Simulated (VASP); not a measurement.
From an unnamed-code input to VASP: TlPbCl₃ (strained cubic perovskite)

Unnamed-code input

```yaml
crystal:
  lattice:
    - [5.7381711168, 0.0, 0.0]
    - [0.0, 5.7381711168, 0.0]
    - [0.0, 0.0, 5.7381711168]
  atoms:
    - { symbol: Tl, position: [0.0, 0.0, 0.0] }
    - { symbol: Pb, position: [0.5, 0.5, 0.5] }
    - { symbol: Cl, position: [0.5, 0.5, 0.0] }
    - { symbol: Cl, position: [0.5, 0.0, 0.5] }
    - { symbol: Cl, position: [0.0, 0.5, 0.5] }
kpoints:
  mp_grid: { grid: [4, 4, 4] }
  band_path:
    path:
      - [0.0, 0.0, 0.0]
      - [0.0, 0.5, 0.0]
      - [0.5, 0.5, 0.0]
      - [0.5, 0.5, 0.5]
      - [0.0, 0.0, 0.5]
    npoints: 1
hamiltonian:
  xc: r2scan
scf:
  occupations: { method: fixed }
  n_extra_bands: 5
output:
  forces: true
  stress: true
  eigenvalues: true
  write_density: true
  write_potential: true
  elf: true
  volumetric_format: npy
```

Task: Translate this input to VASP.

Result: 

INCAR

```
IBRION = -1
NSW = 0
ALGO = Normal
ISIF = 2
ISMEAR = 0
PREC = Accurate
LREAL = .FALSE.
LWAVE = .FALSE.
LCHARG = .FALSE.
ENCUT = 520
NBANDS = 32
EDIFF = 1E-7
NELM = 120
METAGGA = R2SCAN
SIGMA = 0.01
LASPH = .TRUE.
```

KPOINTS

```
KPOINTS created by Atomic Simulation Environment
0
Gamma
4 4 4
0 0 0
```

KPOINTS_OPT

```
special points
5
Reciprocal
0.0000000000 0.0000000000 0.0000000000 1
0.0000000000 0.5000000000 0.0000000000 1
0.5000000000 0.5000000000 0.0000000000 1
0.5000000000 0.5000000000 0.5000000000 1
0.0000000000 0.0000000000 0.5000000000 1
```

POSCAR

```
Tl Pb Cl
 1.0000000000000000
     5.7381711168000002    0.0000000000000000    0.0000000000000000
     0.0000000000000000    5.7381711168000002    0.0000000000000000
     0.0000000000000000    0.0000000000000000    5.7381711168000002
 Tl  Pb  Cl
   1   1   3
Cartesian
  0.0000000000000000  0.0000000000000000  0.0000000000000000
  2.8690855584000001  2.8690855584000001  2.8690855584000001
  2.8690855584000001  2.8690855584000001  0.0000000000000000
  2.8690855584000001  0.0000000000000000  2.8690855584000001
  0.0000000000000000  2.8690855584000001  2.8690855584000001
```

VASP ran with the recommended PBE PAW datasets (48 valence electrons in the cell). Other inputs would serve too.

```json
{"": "gap between bands v and c", "unnamed code": "2.38 eV", "VASP": "2.39 eV"}
{"": "least direct gap", "unnamed code": "2.67 eV", "VASP": "2.68 eV"}
{"": "pressure", "unnamed code": "-1.3 GPa", "VASP": "-1.4 GPa"}
```

The two codes use different PAW datasets and cutoffs. VASP's cell holds 48 valence electrons and the unnamed code's 48. The unnamed code's stress includes a Pulay correction; VASP's doesn't.

Timing: the r2SCAN single point behind this (5 atoms in its input) took 4.1 min (wall time) on one MPI rank of Intel Xeon Platinum 8488C. Command: `mpirun -np 1 vasp_std`. The host was shared with other jobs.
